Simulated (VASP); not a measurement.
# TiBr3 in VASP: further runs, part 2 of 2

VASP 6.6.1. The steps go on from the part before.

**3. Single point, PBEsol, collinear spin (32.58 Å³/atom)**

This run uses another cell than the first one, of 32.58 Å³/atom.

The input, INCAR:

```
ALGO = Normal
EDIFF = 1E-6
ENCUT = 520
GGA = PS
ISIF = 2
ISMEAR = 0
ISPIN = 2
LASPH = T
LCHARG = F
LMAXMIX = 4
LORBIT = 11
LREAL = F
LWAVE = F
MAGMOM = 0.44 0 0 0
NBANDS = 28
NELM = 150
PREC = Accurate
SIGMA = 0.05
```

The input, KPOINTS:

```
k-points
0
Gamma
  6 6 6
```

The input, POSCAR:

```
TiBr3
1.0
    5.0698804992      0.0000000000      0.0000000000
    0.0000000000      5.0698804992      0.0000000000
    0.0000000000      0.0000000000      5.0698804992
Ti Br
1 3
Direct
    0.0000000000      0.0000000000      0.0000000000
    0.5000000000      0.0000000000      0.0000000000
    0.0000000000      0.0000000000      0.5000000000
    0.0000000000      0.5000000000      0.0000000000
```

Potentials or basis: VASP PAW PBE potentials, release 64 (Ti_sv, Br).

Command:

```
$ cat potpaw_PBE.64/Ti_sv/POTCAR potpaw_PBE.64/Br/POTCAR > POTCAR
$ mpirun -np 1 vasp_std > vasp.out
```

Run time: 3.4 min. Hardware: 1 thread of Intel Xeon 8259CL, shared host; peak memory 0.34 GiB.

The run converged. Its results:

```yaml
Free_energy: -17.9631 eV
Pressure: -0.8 GPa
Net_moment: 0.50 μB per cell
Site_moments: Ti +0.43; Br -0.01 μB
Valence_electrons_inside_the_program's_atomic_spheres: Ti 10.11; Br 4.87
```

Levels at points of the mesh, in eV from the Fermi level:
Spin up:
| k point | band 13 | band 14 | band 15 | band 16 | band 17 | band 18 | band 19 | band 20 |
| --- | --- | --- | --- | --- | --- | --- | --- | --- |
| (0.00, 0.00, 0.00) | -2.61 | -2.25 | -2.25 | -2.25 | -0.80 | -0.80 | -0.80 | 0.13 |
| (0.50, 0.00, 0.00) | -3.57 | -2.83 | -2.38 | -2.38 | -0.78 | 0.13 | 0.38 | 0.38 |
| (0.50, 0.50, 0.00) | -3.56 | -3.20 | -3.20 | -1.63 | 0.39 | 0.39 | 0.50 | 0.63 |
| (0.50, 0.50, 0.50) | -4.80 | -1.62 | -1.62 | -1.62 | 0.64 | 0.64 | 0.64 | 3.40 |
Spin down:
```tsv
k point	band 14	band 15	band 16	band 17	band 18	band 19
(0.00, 0.00, 0.00)	-2.26	-2.26	-2.26	-0.35	-0.35	-0.35
(0.50, 0.00, 0.00)	-2.83	-2.38	-2.38	-0.33	0.38	0.81
(0.50, 0.50, 0.00)	-3.19	-3.19	-1.63	0.74	0.81	0.81
(0.50, 0.50, 0.50)	-1.62	-1.62	-1.62	1.10	1.10	1.10
```

Caveat: a moment this small can come from the mesh or the smearing; the PAW data sets were made with another functional, which shifts forces and pressure a little; semilocal functionals often make such compounds metallic where correlation or magnetic order opens a gap, which also shifts bond lengths.

**4. Single point, PBEsol, collinear spin (33.22 Å³/atom)**

This run uses another cell than the first one, of 33.22 Å³/atom.

The input, INCAR:

```
ALGO = Normal
EDIFF = 1E-6
ENCUT = 520
GGA = PS
ISIF = 2
ISMEAR = 0
ISPIN = 2
LASPH = True
LCHARG = False
LMAXMIX = 4
LORBIT = 11
LREAL = False
LWAVE = False
MAGMOM = 0.45 0 0 0
NBANDS = 28
NELM = 150
PREC = Accurate
SIGMA = 0.05
```

KPOINTS is that of step 3.

The input, POSCAR:

```
TiBr3
1.0
    5.1028027237      0.0000000000      0.0000000000
    0.0000000000      5.1028027237      0.0000000000
    0.0000000000      0.0000000000      5.1028027237
Ti Br
1 3
Direct
    0.0000000000      0.0000000000      0.0000000000
    0.5000000000      0.0000000000      0.0000000000
    0.0000000000      0.0000000000      0.5000000000
    0.0000000000      0.5000000000      0.0000000000
```

Command:

```
$ cat potpaw_PBE.64/Ti_sv/POTCAR potpaw_PBE.64/Br/POTCAR > POTCAR
$ mpirun -np 1 vasp_std > vasp.out
```

It took 4.4 min on 1 thread of AMD EPYC 7R13, shared host; peak memory 0.31 GiB.

It converged, with:

| Item | Value |
| --- | --- |
| Free energy | -17.9452 eV |
| Pressure | -1.5 GPa |
| Net moment | 0.50 μB per cell |
| Site moments | Ti +0.44; Br -0.01 μB |
| Valence electrons inside the program's atomic spheres | Ti 10.08; Br 4.87 |

Levels at points of the mesh, in eV from the Fermi level:
Spin up:
```
           k point  band 14  band 15  band 16  band 17  band 18  band 19
(0.00, 0.00, 0.00)    -2.24    -2.24    -2.24    -0.79    -0.79    -0.79
(0.50, 0.00, 0.00)    -2.78    -2.36    -2.36    -0.77     0.09     0.34
(0.50, 0.50, 0.00)    -3.14    -3.14    -1.62     0.35     0.35     0.45
(0.50, 0.50, 0.50)    -1.62    -1.62    -1.62     0.59     0.59     0.59
```
Spin down:
```
           k point  band 12  band 13  band 14  band 15  band 16  band 17  band 18  band 19  band 20  band 21
(0.00, 0.00, 0.00)    -2.58    -2.58    -2.25    -2.25    -2.25    -0.34    -0.34    -0.34     0.34     0.34
(0.50, 0.00, 0.00)    -3.46    -3.46    -2.78    -2.37    -2.37    -0.32     0.34     0.77     0.77     1.28
(0.50, 0.50, 0.00)    -3.43    -3.43    -3.14    -3.14    -1.63     0.69     0.78     0.78     1.05     3.46
(0.50, 0.50, 0.50)    -4.65    -4.65    -1.62    -1.62    -1.62     1.06     1.06     1.06     3.47     3.47
```

Caveat: a moment this small can come from the mesh or the smearing; the PAW data sets were made with another functional, which shifts forces and pressure a little; semilocal functionals often make such compounds metallic where correlation or magnetic order opens a gap, which also shifts bond lengths.

**5. Single point, PBEsol, collinear spin**

This run uses another cell than the first one, of 32.90 Å³/atom.

The input, INCAR:

```
SYSTEM = TiBr3
ALGO     = Normal         ! electronic algorithm
EDIFF    = 1E-6           ! SCF threshold, eV
ENCUT    = 520            ! plane-wave cutoff, eV
GGA      = PS             ! functional
ISIF     = 2              ! what is computed and relaxed
ISMEAR   = 0              ! smearing method
ISPIN    = 2              ! spin polarisation
LASPH    = .TRUE.         ! aspherical terms in the spheres
LCHARG   = .FALSE.        ! write CHGCAR
LMAXMIX  = 4              ! l up to which the mixer works
LORBIT   = 11             ! projections on sites
LREAL    = .FALSE.        ! projectors in reciprocal space
LWAVE    = .FALSE.        ! write WAVECAR
MAGMOM   = 0.44 0 0 0     ! initial moments
NBANDS   = 28             ! bands
NELM     = 150            ! most SCF steps
PREC     = Accurate       ! precision mode
SIGMA    = 0.05           ! smearing width, eV
```

The input, KPOINTS:

```
k-points
0
G
  6 6 6
  0 0 0
```

The input, POSCAR:

```
TiBr3
1.0
    5.0365250566      0.0000000000      0.0000000000
    0.0000000000      5.0365250566      0.0000000000
    0.0000000000      0.0000000000      5.1876208083
Ti Br
1 3
Direct
    0.0000000000      0.0000000000      0.0000000000
    0.5000000000      0.0000000000      0.0000000000
    0.0000000000      0.0000000000      0.5000000000
    0.0000000000      0.5000000000      0.0000000000
```

Command:

```
$ cat potpaw_PBE.64/Ti_sv/POTCAR potpaw_PBE.64/Br/POTCAR > POTCAR
$ mpirun -np 1 vasp_std > vasp.out
```

It took 23 min on 1 thread of AMD EPYC 7R13, shared host; peak memory 0.4 GiB.

It converged, with:

```
Free energy                                           : -17.9460 eV
Pressure                                              : -0.8 GPa
Net moment                                            : 0.83 μB per cell
Site moments                                          : Ti +0.72; Br -0.02, +0.00 (each value once) μB
Valence electrons inside the program's atomic spheres : Ti 10.10; Br 4.88, 4.86 (each value once)
```

Stress tensor (GPa, compression positive):
```
-0.21  0.00  0.00
 0.00 -0.21  0.00
 0.00  0.00 -1.90
```

Levels at points of the mesh, in eV from the Fermi level:
Spin up:
| k point | band 13 | band 14 | band 15 | band 16 | band 17 | band 18 | band 19 | band 20 | band 21 | band 22 |
| --- | --- | --- | --- | --- | --- | --- | --- | --- | --- | --- |
| (0.00, 0.00, 0.00) | -2.53 | -2.21 | -2.20 | -2.20 | -0.94 | -0.88 | -0.88 | 0.06 | 0.07 | 3.27 |
| (0.50, 0.00, 0.00) | -3.49 | -2.73 | -2.36 | -2.26 | -0.87 | 0.08 | 0.30 | 0.33 | 1.03 | 5.69 |
| (0.50, 0.50, 0.00) | -3.63 | -2.97 | -2.97 | -1.62 | 0.34 | 0.34 | 0.40 | 0.53 | 3.44 | 6.47 |
| (0.00, 0.00, 0.50) | -3.33 | -2.81 | -2.40 | -2.40 | -0.93 | 0.07 | 0.19 | 0.19 | 1.07 | 5.57 |
| (0.50, 0.00, 0.50) | -3.30 | -3.25 | -3.21 | -1.58 | 0.19 | 0.30 | 0.45 | 0.49 | 3.23 | 6.35 |
| (0.50, 0.50, 0.50) | -4.66 | -1.61 | -1.57 | -1.57 | 0.50 | 0.50 | 0.54 | 3.18 | 3.45 | 4.59 |
Spin down:
```tsv
k point	band 13	band 14	band 15	band 16	band 17	band 18	band 19	band 20
(0.00, 0.00, 0.00)	-2.53	-2.22	-2.20	-2.20	-0.25	-0.11	-0.11	0.48
(0.50, 0.00, 0.00)	-3.48	-2.73	-2.37	-2.25	-0.09	0.48	0.95	1.06
(0.50, 0.50, 0.00)	-3.52	-2.96	-2.96	-1.63	0.80	1.07	1.07	1.25
(0.00, 0.00, 0.50)	-3.20	-2.82	-2.40	-2.40	-0.23	0.48	0.91	0.91
(0.50, 0.00, 0.50)	-3.24	-3.21	-3.17	-1.58	0.86	0.92	0.96	1.29
(0.50, 0.50, 0.50)	-4.57	-1.62	-1.57	-1.57	1.26	1.30	1.30	3.50
```

Caveat: the PAW data sets were made with another functional, which shifts forces and pressure a little; semilocal functionals often make such compounds metallic where correlation or magnetic order opens a gap, which also shifts bond lengths.

**6. Summary**

| cell | gap on the mesh (eV) | pressure (GPa) | moment (μB) |
| --- | --- | --- | --- |
| a = 5.037 Å, 4 atoms | none | 0.1 | 0.50 |
| a = 5.070 Å, 4 atoms | none | -0.8 | 0.50 |
| a = 5.103 Å, 4 atoms | none | -1.5 | 0.50 |
| a = 5.037, b = 5.037, c = 5.188 Å, 4 atoms | none | -0.8 | 0.83 |

Alike in all rows: task single point; level PBEsol; potentials or basis VASP PAW PBE potentials, release 64 (Ti_sv, Br); spin collinear; k mesh 6 × 6 × 6; cutoff (eV) 520; smearing gaussian 0.05 eV.

Caveats: the PAW data sets were made with another functional, which shifts forces and pressure a little; semilocal functionals often make such compounds metallic where correlation or magnetic order opens a gap, which also shifts bond lengths; a moment this small can come from the mesh or the smearing (at least some runs).

Absolute energies hang on the potentials; compare differences alone.
